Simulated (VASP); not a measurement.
All values below come from PBEsol GGA, VASP's PBE PAW potentials (set 64) (plane waves; VASP 6.6.1).

A VASP calculation is set up with these files.

### KPOINTS
```
Automatic mesh
0
Gamma
8 8 8
0 0 0
```

INCAR:
```
! general
SYSTEM  = SrSe
PREC    = Accurate
ENCUT   = 400
LREAL   = .FALSE.   ! projection in real space or not
LASPH   = .TRUE.

! electronic loop
EDIFF   = 1E-7   ! SCF stop (eV)
NELM    = 100   ! most electronic steps
ALGO    = Normal
LMAXMIX = 4   ! l cut-off of mixed one-centre charges

! smearing
ISMEAR  = -5

! functional
GGA     = PS   ! PBEsol

! ions
ISIF    = 2

! output
LWAVE   = .FALSE.
LCHARG  = .TRUE.
LORBIT  = 11   ! lm-projected
NEDOS   = 601
```

**POSCAR**
```
SrSe
1
    0.0000000000     3.1019171537     3.1019171537
    3.1019171537     0.0000000000     3.1019171537
    3.1019171537     3.1019171537     0.0000000000
Sr Se
1 1
Direct
  0.0000000000   0.0000000000   0.0000000000
  0.5000000000   0.5000000000   0.5000000000
```

POTCAR, in this order: Sr_sv Se (PBE.64 set). Program: vasp_std.

Output of the run:

### OSZICAR
```
       N       E                     dE             d eps       ncg     rms          rms(c)
DAV:   1     0.616930579924E+02    0.61693E+02   -0.65330E+03   696   0.985E+02
DAV:   2    -0.620321858831E+01   -0.67896E+02   -0.63362E+02   872   0.189E+02
DAV:   3    -0.991217006627E+01   -0.37090E+01   -0.36843E+01   888   0.420E+01
DAV:   4    -0.100677498767E+02   -0.15558E+00   -0.15550E+00  1084   0.818E+00
DAV:   5    -0.100703349644E+02   -0.25851E-02   -0.25849E-02   912   0.972E-01    0.172E+01
DAV:   6    -0.984628429063E+01    0.22405E+00   -0.41965E-01   840   0.348E+00    0.109E+01
DAV:   7    -0.983717589663E+01    0.91084E-02   -0.29249E-01  1032   0.340E+00    0.166E+00
DAV:   8    -0.983129751446E+01    0.58784E-02   -0.44041E-02   836   0.108E+00    0.361E-01
DAV:   9    -0.983145663217E+01   -0.15912E-03   -0.13376E-03   880   0.264E-01    0.123E-01
DAV:  10    -0.983158857593E+01   -0.13194E-03   -0.10425E-04   812   0.811E-02    0.127E-02
DAV:  11    -0.983159686819E+01   -0.82923E-05   -0.12495E-05  1072   0.219E-02    0.164E-02
DAV:  12    -0.983159777226E+01   -0.90407E-06   -0.15556E-06   820   0.882E-03    0.479E-03
DAV:  13    -0.983159775167E+01    0.20588E-07   -0.82852E-08   680   0.228E-03
   1 F= -.98315978E+01 E0= -.98315978E+01  d E =0.000000E+00
```

### OUTCAR
```
------------------------ aborting loop because EDIFF is reached ----------------------------------------
  FORCE on cell =-STRESS in cart. coord.  units (eV):
  Direction    XX          YY          ZZ          XY          YZ          ZX
  --------------------------------------------------------------------------------------
  Total       -0.0015321     -0.0015321     -0.0015321      0.0000000     -0.0000000      0.0000000
  in kB       -0.0411219     -0.0411219     -0.0411219      0.0000000     -0.0000000      0.0000000
  external PRESSURE =      -0.0411219 kB  Pullay stress =       0.0000000 kB
  volume of cell :       59.69
      direct lattice vectors                 reciprocal lattice vectors
     0.000000000  3.101917154  3.101917154    -0.161190636  0.161190636  0.161190636
     3.101917154  0.000000000  3.101917154     0.161190636 -0.161190636  0.161190636
     3.101917154  3.101917154  0.000000000     0.161190636  0.161190636 -0.161190636
 POSITION                                       TOTAL-FORCE (eV/Angst)
 -----------------------------------------------------------------------------------
      0.00000      0.00000      0.00000         0.000000      0.000000      0.000000
      3.10192      3.10192      3.10192         0.000000      0.000000     -0.000000
 -----------------------------------------------------------------------------------
    total drift:                               -0.000000      0.000000      0.000000
  FREE ENERGIE OF THE ION-ELECTRON SYSTEM (eV)
  ---------------------------------------------------
  free  energy   TOTEN  =        -9.8315977517 eV

  energy  without entropy=       -9.8315977517  energy(sigma->0) =       -9.83159775

 total charge

# of ion       s       p       d       tot
------------------------------------------
    1        2.010   5.746   0.208   7.964
    2        1.434   2.466   0.004   3.904
--------------------------------------------------
tot          3.444   8.212   0.212  11.868
```
(Selected blocks of OUTCAR.)

The compound is SrSe in the rock salt structure. It was relaxed first.
